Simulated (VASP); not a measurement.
Method: PBE GGA with D3 dispersion (Becke-Johnson damping), VASP's PBE PAW potentials (set 64) (plane waves; VASP).

Input for VASP

INCAR:
```
# general
SYSTEM   =  Bi2Te3, 2 layers
PREC     =  Normal
ENCUT    =  400
LREAL    =  .False.
LASPH    =  .True.
SYMPREC  =  1E-4

# electronic loop
EDIFF    =  1E-5
NELM     =  100
NELMIN   =  4
ALGO     =  Normal
LMAXMIX  =  4

# smearing
ISMEAR   =  0
SIGMA    =  0.05

# functional
GGA      =  PE
IVDW     =  12

# ions
IBRION   =  2
NSW      =  60
ISIF     =  4
EDIFFG   =  -0.03

# output
LWAVE    =  .True.
LCHARG   =  .False.
```

File KPOINTS:
```
Regular mesh
0
Gamma
 12 12 1
```

File POSCAR:
```
Bi2Te3, 2 layers
1
    4.3800000000     0.0000000000     0.0000000000
   -2.1900000000     3.7931910000     0.0000000000
    0.0000000000     0.0000000000    33.6842000000
Bi Te
4 6
Direct
  0.3333330000   0.6666670000   0.2887930000
  0.0000000000   0.0000000000   0.5905170000
  0.0000000000   0.0000000000   0.4094830000
  0.6666670000   0.3333330000   0.7112070000
  0.0000000000   0.0000000000   0.2375000000
  0.6666670000   0.3333330000   0.3491380000
  0.3333330000   0.6666670000   0.4607760000
  0.6666670000   0.3333330000   0.5392240000
  0.3333330000   0.6666670000   0.6508620000
  0.0000000000   0.0000000000   0.7625000000
```

POTCAR, in this order: Bi_d Te (PBE.64 set). Program: vasp_std.

The resulting files:

OUTCAR:
```
 ion  position               nearest neighbor table
   1  0.333  0.667  0.289-   5 3.06   5 3.06   5 3.06   6 3.24   6 3.24   6 3.24
   2  0.000  0.000  0.591-   8 3.06   8 3.06   8 3.06   9 3.24   9 3.24   9 3.24
   3  0.000  0.000  0.409-   7 3.06   7 3.06   7 3.06   6 3.24   6 3.24   6 3.24
   4  0.667  0.333  0.711-  10 3.06  10 3.06  10 3.06   9 3.24   9 3.24   9 3.24
   5  0.000  0.000  0.237-   1 3.06   1 3.06   1 3.06
   6  0.667  0.333  0.349-   1 3.24   3 3.24   1 3.24   3 3.24   3 3.24   1 3.24
   7  0.333  0.667  0.461-   3 3.06   3 3.06   3 3.06   8 3.66   8 3.66   8 3.66
   8  0.667  0.333  0.539-   2 3.06   2 3.06   2 3.06   7 3.66   7 3.66   7 3.66
   9  0.333  0.667  0.651-   4 3.24   2 3.24   4 3.24   2 3.24   2 3.24   4 3.24
  10  0.000  0.000  0.763-   4 3.06   4 3.06   4 3.06
  LATTYP: Found a hexagonal cell.
 ALAT       =     4.3800000000
 C/A-ratio  =     7.6904566210
 Subroutine PRICEL returns:
 Original cell was already a primitive cell.
 Subroutine GETGRP returns: Found 12 space group operations
The static configuration has the point symmetry D_3d.
The dynamic configuration has the point symmetry D_3d.
 Subroutine INISYM returns: Found 12 space group operations
 Subroutine IBZKPT returns following result:
 Found     19 irreducible k-points:

 Following reciprocal coordinates:
            Coordinates               Weight
  0.000000  0.000000  0.000000      1.000000
  0.083333 -0.000000  0.000000      6.000000
  0.166667  0.000000  0.000000      6.000000
  0.250000  0.000000  0.000000      6.000000
  0.333333 -0.000000  0.000000      6.000000
  0.416667  0.000000  0.000000      6.000000
  0.500000  0.000000  0.000000      3.000000
  0.083333  0.083333  0.000000      6.000000
  0.166667  0.083333  0.000000     12.000000
  0.250000  0.083333  0.000000     12.000000
  0.333333  0.083333  0.000000     12.000000
  0.416667  0.083333  0.000000     12.000000
  0.166667  0.166667  0.000000      6.000000
  0.250000  0.166667  0.000000     12.000000
  0.333333  0.166667  0.000000     12.000000
  0.416667  0.166667  0.000000      6.000000
  0.250000  0.250000  0.000000      6.000000
  0.333333  0.250000  0.000000     12.000000
  0.333333  0.333333  0.000000      2.000000
   k-points           NKPTS =     19   k-points in BZ     NKDIM =     19   number of bands    NBANDS=     57
   number of dos      NEDOS =    301   number of ions     NIONS =     10
   total plane-waves  NPLWV =  96768
   dimension x,y,z NGX =    24 NGY =   24 NGZ =  168
   dimension x,y,z NGXF=    48 NGYF=   48 NGZF=  336
   ions per type =               4   6
   PREC   = normal    normal or accurate (medium, high low for compatibility)
   ISTART =      0    job   : 0-new  1-cont  2-samecut
   ICHARG =      2    charge: 1-file 2-atom 10-const
   ISPIN  =      1    spin polarized calculation?
   LNONCOLLINEAR =      F non collinear calculations
   LSORBIT =      F    spin-orbit coupling
   INIWAV =      1    electr: 0-lowe 1-rand  2-diag
   ENCUT  =  400.0 eV  29.40 Ry    5.42 a.u.   7.14  7.14 54.93*2*pi/ulx,y,z
   NELM   =    100;   NELMIN=  4; NELMDL= -5     # of ELM steps
   EDIFF  = 0.1E-04   stopping-criterion for ELM
   LREAL  =      F    real-space projection
   NLSPLINE    = F    spline interpolate recip. space projectors
   LMAXMIX     =    4 max onsite mixed and CHGCAR
   VOSKOWN=      0    Vosko Wilk Nusair interpolation
   EDIFFG = -.3E-01   stopping-criterion for IOM
   NSW    =     60    number of steps for IOM
   NBLOCK =      1;   KBLOCK =     60    inner block; outer block
   IBRION =      2    ionic relax: 0-MD 1-quasi-New 2-CG
   NFREE  =      1    steps in history (QN), initial steepest desc. (CG)
   ISIF   =      4    stress and relaxation
   ISYM   =      2    0-nonsym 1-usesym 2-fastsym
   TEIN   =    0.0    initial temperature
   TEBEG  =    0.0;   TEEND  =   0.0 temperature during run
   SMASS  =  -3.00    Nose mass-parameter (am)
   PSTRESS=    0.0 pullay stress
...
```

**OSZICAR**
```
       N       E                     dE             d eps       ncg     rms          rms(c)
DAV:   1     0.795487276253E+03    0.79549E+03   -0.37565E+04  2638   0.121E+03
DAV:   2     0.445414050400E+02   -0.75095E+03   -0.73306E+03  2504   0.326E+02
DAV:   3    -0.333565650907E+02   -0.77898E+02   -0.76141E+02  2643   0.130E+02
DAV:   4    -0.370957847806E+02   -0.37392E+01   -0.37115E+01  2745   0.285E+01
DAV:   5    -0.372565097484E+02   -0.16072E+00   -0.16058E+00  3156   0.556E+00    0.997E+00
DAV:   6    -0.366443065084E+02    0.61220E+00   -0.12991E+00  2754   0.554E+00    0.764E+00
DAV:   7    -0.367274586173E+02   -0.83152E-01   -0.73551E-01  2740   0.393E+00    0.209E+00
DAV:   8    -0.367191116993E+02    0.83469E-02   -0.24558E-01  2523   0.393E+00    0.129E+00
DAV:   9    -0.366691548799E+02    0.49957E-01   -0.44543E-02  2603   0.242E+00    0.910E-01
DAV:  10    -0.366631536651E+02    0.60012E-02   -0.52993E-02  2757   0.105E+00    0.604E-01
DAV:  11    -0.366654320583E+02   -0.22784E-02   -0.18091E-02  2644   0.653E-01    0.362E-01
DAV:  12    -0.366648258661E+02    0.60619E-03   -0.53056E-03  2716   0.365E-01    0.253E-01
DAV:  13    -0.366648627054E+02   -0.36839E-04   -0.14993E-03  2924   0.189E-01    0.174E-01
DAV:  14    -0.366648415699E+02    0.21136E-04   -0.50999E-04  2498   0.114E-01    0.870E-02
DAV:  15    -0.366648550951E+02   -0.13525E-04   -0.96692E-05  2556   0.895E-02    0.429E-02
DAV:  16    -0.366648630069E+02   -0.79118E-05   -0.54031E-05  2036   0.278E-02
   1 F= -.40673787E+02 E0= -.40673787E+02  d E =-.406738E+02
       N       E                     dE             d eps       ncg     rms          rms(c)
DAV:   1    -0.366652782180E+02   -0.42312E-03   -0.13279E-01  2345   0.136E+00    0.175E-01
DAV:   2    -0.366652384508E+02    0.39767E-04   -0.64204E-03  3060   0.581E-01    0.109E-01
DAV:   3    -0.366650829323E+02    0.15552E-03   -0.82831E-04  2839   0.246E-01    0.685E-02
DAV:   4    -0.366649160021E+02    0.16693E-03   -0.23237E-04  2530   0.217E-01    0.363E-02
DAV:   5    -0.366648988104E+02    0.17192E-04   -0.23168E-04  2777   0.938E-02    0.210E-02
DAV:   6    -0.366649075504E+02   -0.87400E-05   -0.65384E-05  2324   0.465E-02
   2 F= -.40674594E+02 E0= -.40674594E+02  d E =-.806873E-03
```

File OUTCAR:
```
------------------------ aborting loop because EDIFF is reached ----------------------------------------
 Edisp (eV)   -4.00969
  FORCE on cell =-STRESS in cart. coord.  units (eV):
  Direction    XX          YY          ZZ          XY          YZ          ZX
  --------------------------------------------------------------------------------------
  Total      -0.44370    -0.44370    -0.23243     0.00000     0.00000    -0.00000
  in kB      -1.27027    -1.27027    -0.66543     0.00000     0.00000    -0.00000
  external pressure =       -1.07 kB  Pullay stress =        0.00 kB
  volume of cell :      559.64
      direct lattice vectors                 reciprocal lattice vectors
     4.377456673 -0.000000000  0.000000000     0.228443152  0.131891725  0.000000000
    -2.188728337  3.790988416  0.000000000     0.000000000  0.263783449  0.000000000
     0.000000000 -0.000000000 33.723352774     0.000000000  0.000000000  0.029653042
 POSITION                                       TOTAL-FORCE (eV/Angst)
 -----------------------------------------------------------------------------------
     -0.00000      2.52733      9.73854         0.000000     -0.000000     -0.004815
      4.37746     -0.00000     19.91665        -0.000000     -0.000000      0.018887
      4.37746     -0.00000     13.80670        -0.000000      0.000000     -0.018887
      2.18873      1.26366     23.98482         0.000000      0.000000      0.004815
      4.37746     -0.00000      8.00956        -0.000000     -0.000000      0.008702
      2.18873      1.26366     11.77477        -0.000000      0.000000      0.006388
     -0.00000      2.52733     15.54183         0.000000      0.000000      0.028469
      2.18873      1.26366     18.18152        -0.000000     -0.000000     -0.028469
     -0.00000      2.52733     21.94858         0.000000     -0.000000     -0.006388
      2.18873      3.79099     25.71379        -0.000000      0.000000     -0.008702
 -----------------------------------------------------------------------------------
    total drift:                                0.000000     -0.000000     -0.000000
  FREE ENERGIE OF THE ION-ELECTRON SYSTEM (eV)
  ---------------------------------------------------
  free  energy   TOTEN  =       -40.6745941762 eV

  energy  without entropy=      -40.6745941762  energy(sigma->0) =      -40.67459418

 reached required accuracy - stopping structural energy minimisation
```
(Selected blocks of OUTCAR.)

CONTCAR:
```
Bi2Te3, 2 layers
   1.00000000000000
     4.3774566734456481   -0.0000000000000000    0.0000000000000000
    -2.1887283367228241    3.7909884159037488    0.0000000000000000
     0.0000000000000000   -0.0000000000000000   33.7233527736745202
  Bi              Te
     4     6
Direct
     0.3333330000000032    0.6666669999999968    0.2887772047639573
     1.0000000000000000    0.0000000000000000    0.5905893064017601
     1.0000000000000000    0.0000000000000000    0.4094106935982399
     0.6666669999999968    0.3333330000000032    0.7112227952360427
     1.0000000000000000    0.0000000000000000    0.2375078804439945
     0.6666669999999968    0.3333330000000032    0.3491576900192949
     0.3333330000000032    0.6666669999999968    0.4608625070144073
     0.6666669999999968    0.3333330000000032    0.5391374929855928
     0.3333330000000032    0.6666669999999968    0.6508423099807121
     1.0000000000000000    1.0000000000000000    0.7624921195560056
```

File OUTCAR:
```
 val. band max:        1.6240417142   @ k =   0.0000   0.0000   0.0000

 cond. band min:       2.1927056700   @ k =   0.0000   0.0000   0.0000


 Fermi energy:         1.8479622212

 k-point     1 :       0.0000    0.0000    0.0000
  band No.  band energies     occupation
      1     -21.3882      2.00000
      2     -21.3882      2.00000
      3     -21.3882      2.00000
      4     -21.3881      2.00000
      5     -21.3780      2.00000
      6     -21.3779      2.00000
      7     -21.3748      2.00000
      8     -21.3748      2.00000
      9     -21.3748      2.00000
     10     -21.3748      2.00000
     11     -21.3725      2.00000
     12     -21.3725      2.00000
     13     -21.3725      2.00000
     14     -21.3725      2.00000
     15     -21.3656      2.00000
     16     -21.3656      2.00000
     17     -21.3606      2.00000
     18     -21.3606      2.00000
     19     -21.3605      2.00000
     20     -21.3605      2.00000
     21     -11.4788      2.00000
     22     -11.3971      2.00000
     23     -10.9901      2.00000
     24     -10.8504      2.00000
     25      -9.3969      2.00000
     26      -9.1552      2.00000
     27      -7.6634      2.00000
     28      -7.2360      2.00000
     29      -6.3754      2.00000
     30      -6.0844      2.00000
     31      -0.8334      2.00000
     32      -0.3535      2.00000
     33      -0.0274      2.00000
     34       0.0253      2.00000
     35       0.0253      2.00000
     36       0.1128      2.00000
     37       0.1128      2.00000
     38       0.2856      2.00000
     39       0.2856      2.00000
     40       0.4112      2.00000
     41       0.4112      2.00000
     42       0.6178      2.00000
     43       0.6709      2.00000
     44       0.8325      2.00000
     45       0.8325      2.00000
     46       0.9553      2.00000
     47       0.9553      2.00000
     48       1.6240      2.00000
     49       2.1927      0.00000
     50       2.4807      0.00000
     51       2.6586      0.00000
...
```

Unless said otherwise, spin-orbit coupling is left out, though it shifts the bands of the heavy elements here.

The cell is a sheet with vacuum, built from Bi2Te3 (tetradymite).
